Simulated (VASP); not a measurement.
OSZICAR of a VASP run on K₃Sb (space group Fm-3m):

OSZICAR:
```
       N       E                     dE             d eps       ncg     rms          rms(c)
DAV:   1     0.156077819264E+03    0.15608E+03   -0.12798E+04   400   0.114E+03
DAV:   2    -0.357048888257E+02   -0.19178E+03   -0.18572E+03   432   0.344E+02
DAV:   3    -0.529067851538E+02   -0.17202E+02   -0.17082E+02   640   0.823E+01
DAV:   4    -0.539715600484E+02   -0.10648E+01   -0.10509E+01   596   0.182E+01
DAV:   5    -0.540052406170E+02   -0.33681E-01   -0.33676E-01   580   0.274E+00    0.555E+00
DAV:   6    -0.479526015719E+02    0.60526E+01   -0.41967E+00   624   0.164E+01    0.376E+00
DAV:   7    -0.457543287422E+02    0.21983E+01   -0.10926E+00   688   0.818E+00    0.123E+00
DAV:   8    -0.470150922122E+02   -0.12608E+01   -0.11314E+00   568   0.688E+00    0.980E-01
DAV:   9    -0.454673907999E+02    0.15477E+01   -0.49313E-01   400   0.541E+00    0.801E-01
DAV:  10    -0.456525940645E+02   -0.18520E+00   -0.41153E-01   416   0.589E+00    0.912E-01
DAV:  11    -0.458778155000E+02   -0.22522E+00   -0.25315E-01   412   0.365E+00    0.496E-01
DAV:  12    -0.458765138386E+02    0.13017E-02   -0.95842E-03   544   0.678E-01    0.449E-01
DAV:  13    -0.458820914208E+02   -0.55776E-02   -0.85330E-03   436   0.820E-01    0.223E-01
DAV:  14    -0.458894927758E+02   -0.74014E-02   -0.35103E-03   440   0.563E-01    0.116E-01
DAV:  15    -0.458898300178E+02   -0.33724E-03   -0.37599E-04   660   0.858E-02    0.124E-01
DAV:  16    -0.458877999458E+02    0.20301E-02   -0.28803E-04   440   0.161E-01    0.144E-01
DAV:  17    -0.458881279485E+02   -0.32800E-03   -0.60137E-03   436   0.620E-01    0.100E-01
DAV:  18    -0.458897576167E+02   -0.16297E-02   -0.68841E-04   440   0.256E-01    0.105E-01
DAV:  19    -0.458899505005E+02   -0.19288E-03   -0.45262E-05   668   0.529E-02    0.929E-02
DAV:  20    -0.458901571444E+02   -0.20664E-03   -0.42247E-04   428   0.175E-01    0.310E-02
DAV:  21    -0.458901735593E+02   -0.16415E-04   -0.23994E-05   556   0.369E-02    0.189E-02
DAV:  22    -0.458901772071E+02   -0.36477E-05   -0.33007E-05   456   0.404E-02    0.247E-02
DAV:  23    -0.458901823179E+02   -0.51108E-05   -0.39062E-06   476   0.157E-02    0.216E-02
DAV:  24    -0.458901838253E+02   -0.15074E-05   -0.14216E-06   604   0.110E-02    0.130E-02
DAV:  25    -0.458901871872E+02   -0.33619E-05   -0.77226E-07   448   0.889E-03    0.953E-03
DAV:  26    -0.458901893152E+02   -0.21280E-05   -0.19828E-06   520   0.111E-02    0.399E-03
DAV:  27    -0.458901915218E+02   -0.22067E-05   -0.43142E-07   360   0.664E-03    0.237E-03
DAV:  28    -0.458901911989E+02    0.32290E-06   -0.11541E-07   352   0.363E-03    0.193E-03
DAV:  29    -0.458901920091E+02   -0.81017E-06   -0.19251E-07   372   0.268E-03    0.495E-04
DAV:  30    -0.458901917841E+02    0.22503E-06   -0.14871E-08   260   0.115E-03    0.707E-04
DAV:  31    -0.458901919373E+02   -0.15320E-06   -0.80500E-09   244   0.645E-04    0.392E-04
DAV:  32    -0.458901919286E+02    0.86861E-08   -0.27070E-09   236   0.351E-04
   1 F= -.45890192E+02 E0= -.45890192E+02  d E =0.000000E+00
       N       E                     dE             ncg
       N       E                     dE             ncg
       N       E                     dE             ncg
       N       E                     dE             ncg
       N       E                     dE             ncg
       N       E                     dE             ncg
```

**Question.** Which electronic solver shows in the log?

**Answer.** It is blocked Davidson (ALGO = Normal, or the opening steps of other solvers). The INCAR had ALGO = Normal.

**Question.** Can the final energy be trusted as converged?

**Answer.** Self-consistency was reached. It stopped with EDIFF = 1E-7, NELM = 100 (r2SCAN meta-GGA, plane waves, VASP's PBE PAW potentials (set 64)).

The structure comes from a computed database's K3Sb entry (Fm-3m); how it stands against other phases isn't given here.
